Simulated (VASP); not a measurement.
```xyz
8
Lattice="4.4843 0.0000 0.0000 0.0000 4.4843 0.0000 0.0000 0.0000 4.4843" Properties=species:S:1:pos:R:3 pbc="T T T"
Mn     1.6302     0.6119     3.8723
Mn     0.6119     3.8723     1.6302
Mn     3.8723     1.6302     0.6119
Mn     2.8540     2.8540     2.8540
Si     2.9337     3.7927     0.6916
Si     3.7927     0.6916     2.9337
Si     0.6916     2.9337     3.7927
Si     1.5506     1.5506     1.5506
```

Computed with PBE GGA, VASP's PBE PAW potentials (set 64) (plane waves; VASP 6.6.1). Run with 300 eV cut-off, 5×5×5 Γ-centred mesh, Fermi-Dirac smearing of 0.050 eV, potentials Mn_pv Si.

At this cut-off the stress carries a Pulay error, which pulls relaxed volumes low. The run has a spin-polarised start. It ends ferromagnetic, with 0.99 μB on each Mn. Other spin orders were not tried in this run.

Task: Which forces act on the atoms, in eV/Å?

Result: 
```tsv
atom	Fx	Fy	Fz
Mn1	-0.057	0.057	-0.057
Mn2	0.057	-0.057	-0.057
Mn3	-0.057	-0.057	0.057
Mn4	0.057	0.057	0.057
Si5	0.035	-0.035	0.035
Si6	-0.035	0.035	0.035
Si7	0.035	0.035	-0.035
Si8	-0.035	-0.035	-0.035
```

Task: Give the stress tensor in GPa (positive for a compressed cell).

Result: 
```
4.14  0.00  0.00
0.00  4.14  0.00
0.00  0.00  4.14
```
The pressure is its mean diagonal, 4.14 GPa.

The structure comes from a computed database's MnSi entry (P2_13); how it stands against other phases isn't given here. The cell was not relaxed at this level.
